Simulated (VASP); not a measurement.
Set up this calculation in VASP 6.6.1, as the native input.

| Property | Result |
| --- | --- |
| Task | single point |
| Functional | PBE |
| Potentials or basis | VASP PAW PBE potentials, release 64 (Mg, C, As) |
| Cutoff | 520 eV |
| k mesh | 6 × 6 × 6 |
| Occupations | methfessel-paxton, width 0.001 eV |
| Spin | no spin polarisation |
| Dipole correction | no |
| Further INCAR settings | ALGO = Normal; EDIFF = 1e-06; NBANDS = 16 |

The structure of MgAs2C lies in POSCAR:

```
MgAs2C
1.0
    1.5390595468      0.8885764436      8.7365915422
   -1.5390595468      0.8885764436      8.7365915422
    0.0000000000     -1.7771528874      8.7365915421
Mg C As
1 1 2
Direct
    0.9736400220     -0.0263599780     -0.0263599780
    0.4946589902      0.4946589902      0.4946589902
    0.4188659005      0.4188659005      0.4188659005
    0.8628350872      0.8628350872      0.8628350872
```

The cell was built by a generator and needn't be a form met in nature.

The input as run:

INCAR

```
SYSTEM = MgAs2C
PREC = Accurate
ENCUT = 520
EDIFF = 1E-6
ISMEAR = 1
SIGMA = 0.001
LREAL = .FALSE.
LASPH = .TRUE.
NELM = 100
ALGO = Normal
ISIF = 2
LWAVE = .FALSE.
LCHARG = .FALSE.
GGA = PE
NBANDS = 16
```

KPOINTS

```
regular mesh
0
G
  6 6 6
  0 0 0
```

Potentials or basis: VASP PAW PBE potentials, release 64 (Mg, C, As).

The run is started by

```console
$ cat potpaw_PBE.64/Mg/POTCAR potpaw_PBE.64/C/POTCAR potpaw_PBE.64/As/POTCAR > POTCAR
$ mpirun -np 1 vasp_std > vasp.out
```

It gave:

```yaml
Pressure: 1.9 GPa
Largest_force: 0.397 eV/Å
Band_gap_on_the_k_mesh: none (metal or under the smearing width)
```

Caveat: the k mesh is coarse (spacing up to 0.39 Å⁻¹), so the values aren't converged.

Run time: 5.1 min on 1 thread of Intel(R) Xeon(R) Platinum 8375C CPU @ 2.90GHz (Ice Lake) (shared host), peak memory 0.68 GiB.
